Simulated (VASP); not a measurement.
Input for VASP

### INCAR
```
SYSTEM = NiSi2
PREC = Accurate
ENCUT = 300
EDIFF = 1E-6
NELM = 100
ALGO = Normal
LREAL = .FALSE.
LASPH = .TRUE.
ISMEAR = -1
SIGMA = 0.136
GGA = PE
LMAXMIX = 4
LWAVE = .FALSE.
LCHARG = .FALSE.
ISIF = 2
```

KPOINTS:
```
Automatic mesh
0
Gamma
11 11 11
0 0 0
```

POSCAR:
```
NiSi2
1
    0.0000000000     2.7050000000     2.7050000000
    2.7050000000     0.0000000000     2.7050000000
    2.7050000000     2.7050000000     0.0000000000
Si Ni
2 1
Direct
  0.2592130000   0.2366990000   0.2319600000
  0.7439520000   0.7722070000   0.7426060000
 -0.0031660000  -0.0089060000   0.0254340000
```

POTCAR, in this order: Si Ni (PBE.64 set). Program: vasp_std.

Q: Translate this PBE calculation to Quantum ESPRESSO's pw.x.

A: One equivalent input (not run):
```
&CONTROL
  calculation = 'scf'
  pseudo_dir = './pseudo'
  outdir = './out'
  tprnfor = .true.
  tstress = .true.
/
&SYSTEM
  ibrav = 0
  nat = 3
  ntyp = 2
  ecutwfc = 98
  occupations = 'smearing'
  smearing = 'fermi-dirac'
  degauss = 0.009996
  input_dft = 'pbe'
/
&ELECTRONS
  conv_thr = 7.3e-08
  electron_maxstep = 100
/
ATOMIC_SPECIES
  Si 28.085 Si.upf
  Ni 58.693 Ni.upf
CELL_PARAMETERS angstrom
     0.0000000    2.7050000    2.7050000
     2.7050000    0.0000000    2.7050000
     2.7050000    2.7050000    0.0000000
ATOMIC_POSITIONS crystal
  Si   0.2592130  0.2366990  0.2319600
  Si   0.7439520  0.7722070  0.7426060
  Ni  -0.0031660 -0.0089060  0.0254340
K_POINTS automatic
  11 11 11 0 0 0
```
What does not carry over: the potentials are each code's own (VASP's PAW set, PseudoDojo norm-conserving files in pw.x), so ENCUT and ecutwfc are chosen apart and not converted; conv_thr bounds pw.x's estimated SCF error, while EDIFF bounds the energy change between steps.

The structure is a typed NiSi2 crystal (Fm-3m). The cell was not relaxed at this level, atoms are displaced from their ideal sites.
